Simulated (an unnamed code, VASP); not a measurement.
# Si in VASP and in the unnamed code

```
Si
1.0
     3.84753    0.00000    0.00000
    -1.92376    3.33205    0.00000
     0.00000    0.00000   18.44160
Si
4
Direct
  0.33333 0.66667 0.26954
  0.66667 0.33333 0.24401
  0.88889 0.11111 0.52824
  0.55556 0.44444 0.50271
```

Alike in both runs: task single point; functional PBE; dispersion D3(BJ); k mesh 9 × 9 × 1; occupations gaussian, width 0.1 eV; no spin polarisation.

|  | VASP | unnamed code |
| --- | --- | --- |
| version | VASP 6.6.1 | unnamed code |
| potentials or method | VASP PAW PBE potentials, release 64 (Si), cutoff 520 eV | scalar-relativistic, plane waves, PAW |
| valence electrons in the cell | 16 | 16 |

```csv
,VASP,unnamed code,unnamed code less VASP
gap on the k mesh at the Fermi level (eV),0.19,0.19,0.000
least direct gap on the mesh (eV),0.19,0.19,0.000
rms of the force components (eV/Å),0.050,0.051,+0.0011
```

Atom by atom the forces differ by 0.003 eV/Å (rms over components).

Time and hardware:

|  | VASP | unnamed code |
| --- | --- | --- |
| wall time | not given | 13 s |
| run on | 1 core | 1 thread |
| processor | Intel Xeon Platinum 8259CL (Skylake/Cascade Lake) | Arm Neoverse N1 |
| launch command | `mpirun -np 1 vasp_std > vasp.out` | `dft run input.yaml --threads 1 --pin off --max-ram 3072MiB --backend cpu --events-out ev --progress --plain --runs-dir out` |

Each run was timed once on a shared host, so it is rough. A run may also have computed things that aren't shown. The unnamed code was a development build.
